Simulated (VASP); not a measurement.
## CsCrN: single point with PBE

Crystal: CsCrN.

```
Cs Cr N
1.0
     3.95227    0.00000    0.00000
     0.00000    3.95227    0.00000
     0.00000    0.00000    3.03354
Cs Cr N
1 1 1
Direct
  0.50000 0.50000 0.00000
  0.50000 0.50000 0.50000
  0.00000 0.00000 0.00000
```

The cell was built by a generator and needn't be a form met in nature.

| Quantity | Value |
| --- | --- |
| Program | VASP 6.6.1 |
| Task | single point |
| Functional | PBE |
| Potentials or basis | VASP PAW PBE potentials, release 64 (Cs_sv, Cr_pv, N) |
| Cutoff | 520 eV |
| k mesh | 7 × 7 × 9 |
| Occupations | fermi-dirac, width 0.05 eV |
| Spin | collinear spin, ferromagnetic start |
| Starting moments | [0.0, 3.0, 0.0] μB |
| Further INCAR settings | ALGO = Normal; EDIFF = 1e-07; NBANDS = 24 |

```yaml
Pressure: 319.3 GPa
Band_gap_on_the_k_mesh: none (metal or under the smearing width)
Net_moment: 0.01 μB per cell
All_electrons_inside_the_program's_atomic_spheres: Cs 8.17; Cr 15.58; N 3.36
```

Stress tensor (GPa, compression positive):
```
-10.33   0.00   0.00
  0.00 -10.33   0.00
  0.00   0.00 978.68
```

Levels at points of the mesh, in eV from the Fermi level:
Spin up:
| k point | band 9 | band 10 | band 11 | band 12 | band 13 | band 14 | band 15 | band 16 | band 17 | band 18 |
| --- | --- | --- | --- | --- | --- | --- | --- | --- | --- | --- |
| (0.00, 0.00, 0.00) | -5.06 | -4.14 | -2.26 | -0.87 | -0.61 | -0.61 | -0.28 | 2.33 | 5.91 | 6.96 |
Spin down:
| k point | band 9 | band 10 | band 11 | band 12 | band 13 | band 14 | band 15 | band 16 | band 17 | band 18 |
| --- | --- | --- | --- | --- | --- | --- | --- | --- | --- | --- |
| (0.00, 0.00, 0.00) | -5.06 | -4.14 | -2.27 | -0.83 | -0.64 | -0.64 | -0.25 | 2.35 | 5.90 | 6.96 |

Run time: 90 s on 1 thread of Intel(R) Xeon(R) 6975P-C (Granite Rapids), with other jobs on the host, peak memory 0.23 GiB.

Caveat: the starting moments collapsed, and a magnetic state may lie lower; the pressure on the cell as given is tens of GPa. With open d or f shells a metallic result of PBE can be an artefact of self-interaction; +U or a hybrid may open a gap.
